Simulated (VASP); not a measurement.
OSZICAR of a VASP run on SiNi (space group Pnma):

**OSZICAR**
```
       N       E                     dE             d eps       ncg     rms          rms(c)
DAV:   1     0.328635440726E+03    0.32864E+03   -0.21498E+04  6336   0.168E+03
DAV:   2    -0.263673648809E+02   -0.35500E+03   -0.34786E+03  6336   0.370E+02
DAV:   3    -0.534868318509E+02   -0.27119E+02   -0.26516E+02  7356   0.122E+02
DAV:   4    -0.545573296722E+02   -0.10705E+01   -0.10625E+01  7888   0.226E+01
DAV:   5    -0.545967106937E+02   -0.39381E-01   -0.39340E-01  8108   0.397E+00    0.276E+01
DAV:   6    -0.649694354034E+02   -0.10373E+02   -0.22653E+02  7890   0.196E+02    0.376E+01
DAV:   7    -0.474326894661E+02    0.17537E+02   -0.59668E+01  7564   0.119E+02    0.700E+00
DAV:   8    -0.477471022965E+02   -0.31441E+00   -0.10353E+01  9325   0.244E+01    0.406E+00
DAV:   9    -0.476117565368E+02    0.13535E+00   -0.85891E-01  8719   0.121E+01    0.875E-01
DAV:  10    -0.476107492652E+02    0.10073E-02   -0.31496E-02  7619   0.187E+00    0.526E-01
DAV:  11    -0.476088530440E+02    0.18962E-02   -0.93224E-03  9663   0.125E+00    0.151E-01
DAV:  12    -0.476087798360E+02    0.73208E-04   -0.44630E-04  7140   0.151E-01    0.864E-02
DAV:  13    -0.476087251906E+02    0.54645E-04   -0.16444E-04 10050   0.116E-01    0.313E-02
DAV:  14    -0.476087254489E+02   -0.25834E-06   -0.20674E-05  7167   0.297E-02    0.712E-03
DAV:  15    -0.476087253490E+02    0.99878E-07   -0.94948E-07  7876   0.896E-03    0.362E-03
DAV:  16    -0.476087257870E+02   -0.43798E-06   -0.37448E-07  9604   0.492E-03    0.947E-04
DAV:  17    -0.476087257920E+02   -0.50331E-08   -0.23889E-08  6987   0.123E-03    0.632E-04
DAV:  18    -0.476087258164E+02   -0.24374E-07   -0.27304E-09  4547   0.644E-04    0.106E-04
DAV:  19    -0.476087258107E+02    0.57271E-08   -0.70413E-10  3731   0.315E-04    0.138E-04
DAV:  20    -0.476087258156E+02   -0.48931E-08   -0.30824E-10  3726   0.232E-04    0.578E-05
DAV:  21    -0.476087258236E+02   -0.80145E-08   -0.23794E-10  3586   0.895E-05    0.312E-05
DAV:  22    -0.476087258221E+02    0.14797E-08   -0.52993E-11  3564   0.791E-05    0.219E-05
DAV:  23    -0.476087258219E+02    0.19645E-09   -0.17004E-11  3558   0.398E-05
   1 F= -.47608726E+02 E0= -.47587064E+02  d E =-.433241E-01
```

Question: Which electronic solver shows in the log?

Answer: It is blocked Davidson (ALGO = Normal, or the opening steps of other solvers). The INCAR had ALGO = Normal.

Question: How was spin treated?

Answer: Without spin polarisation: there is no mag entry.

Question: Can the final energy be trusted as converged?

Answer: The calculation finished and met its thresholds. It stopped with EDIFF = 1E-09, NELM = 100 (PBE GGA, plane waves, VASP's PBE PAW potentials (set 64)).

The structure comes from a computed database's SiNi entry. The cell was not relaxed at this level. The run is one of a series of settings (EDIFF = 1E-09, ENCUT = 420, KPOINTS 7×11×7 Γ-centred mesh against the base run), some of them coarse on purpose. The run is not spin-polarised, so no magnetic state was tried.
